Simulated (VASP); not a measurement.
Consider the following.

```yaml
crystal:
  lattice:
    - [1.13335, -1.96302, 0.00000]
    - [1.13335, 1.96302, 0.00000]
    - [0.00000, 0.00000, 3.55749]
  atoms:
    - { symbol: Be, position: [0.33333, 0.66667, 0.25000] }
    - { symbol: Be, position: [0.66667, 0.33333, 0.75000] }
```

Computed with PBE GGA, VASP's PBE PAW potentials (set 64) (plane waves; VASP). Settings: 480 eV cut-off, 18×18×10 Γ-centred mesh, first-order Methfessel-Paxton smearing of 0.10 eV, potentials Be.

Each row applies one change to this cell, which was relaxed at other settings and keeps the small stress of the first row; at a fixed cut-off the stress holds a Pulay part, so it need not integrate to ΔE exactly. Stress is in GPa, positive when the cell is compressed.

| change | ΔE (meV/atom) | σxx | σyy | σzz | largest shear component, with its sign (GPa) | largest force (eV/Å) |
|---|---|---|---|---|---|---|
| none | 0.0 | -0.90 | -0.90 | 1.90 | 0.00 | 0.000 |
| biaxial strain of +1.0 % in the xz plane with the ions relaxed | 1.1 | -3.43 | -1.69 | -2.04 | 0.00 | 0.000 |
| isotropic strain of -3.0 % | 26.7 | 11.50 | 11.50 | 16.48 | 0.00 | 0.000 |
| biaxial strain of +1.0 % in the xz plane | 1.2 | -3.61 | -1.51 | -2.03 | 0.00 | 0.025 |
| atom 2 (Be) moved by -0.200 Å along y | 29.8 | 4.69 | -6.05 | 3.56 | 0.00 | 0.537 |
| atom 2 (Be) moved by 0.150 Å along x | 19.8 | -1.14 | -0.57 | 3.16 | -3.87 | 0.532 |
| atom 1 (Be) moved by -0.200 Å along y | 40.2 | -5.66 | 3.58 | 4.85 | 0.00 | 0.840 |

Failed runs are left out, and for metals the shear rows, which the mesh's noise covers.

The material is elemental Be in the hcp structure.
